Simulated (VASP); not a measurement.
Given:

```xyz
16
Lattice="5.3007 0.0000 0.0000 0.0000 3.2876 0.0000 0.0000 0.0000 26.5624" Properties=species:S:1:pos:R:3 pbc="T T T"
Zn     0.0000     0.0000    18.0265
Zn     2.6504     1.6438    17.0775
Zn     0.0000     1.6438    15.1793
Zn     2.6504     0.0000    14.2303
Zn     0.0000     0.0000    12.3322
Zn     2.6504     1.6438    11.3831
Zn     0.0000     1.6438     9.4850
Zn     2.6504     0.0000     8.5359
O      2.0249     0.0000    18.0265
O      4.6752     1.6438    17.0775
O      2.0249     1.6438    15.1793
O      4.6752     0.0000    14.2303
O      2.0249     0.0000    12.3322
O      4.6752     1.6438    11.3831
O      2.0249     1.6438     9.4850
O      4.6752     0.0000     8.5359
```

The numbers are results of PBE GGA, VASP's PBE PAW potentials (set 64) (plane waves; VASP), not measurements. Numerical set-up: PREC = Normal, EDIFF = 1E-5, 450 eV cut-off, 4×6×1 Γ-centred mesh, Gaussian smearing of 0.050 eV, potentials Zn O.

**Question.** The ions are relaxed. Give the cell that the relaxation ends in.

**Answer.** 
```xyz
16
Lattice="5.3007 0.0000 0.0000 0.0000 3.2876 0.0000 0.0000 0.0000 26.5624" Properties=species:S:1:pos:R:3 pbc="T T T"
Zn     0.1740     0.0000    17.6719
Zn     2.6335     1.6438    17.2072
Zn     5.2993     1.6438    15.0971
Zn     2.6229     0.0000    14.2841
Zn     5.2733     0.0000    12.2783
Zn     2.6489     1.6438    11.4654
Zn     5.2839     1.6438     9.3552
Zn     2.8243     0.0000     8.8905
O      2.0101     0.0000    18.0224
O      4.6350     1.6438    17.0567
O      1.9911     1.6438    15.2085
O      4.6356     0.0000    14.2035
O      1.9853     0.0000    12.3589
O      4.6415     1.6438    11.3540
O      1.9847     1.6438     9.5057
O      4.6605     0.0000     8.5400
```

**Question.** How much energy does the relaxation gain?

**Answer.** The energy (σ→0) changes by -48.2 meV/atom, in 20 ionic steps.

The cell is a thin slab with vacuum, built from ZnO (wurtzite): (100) face.
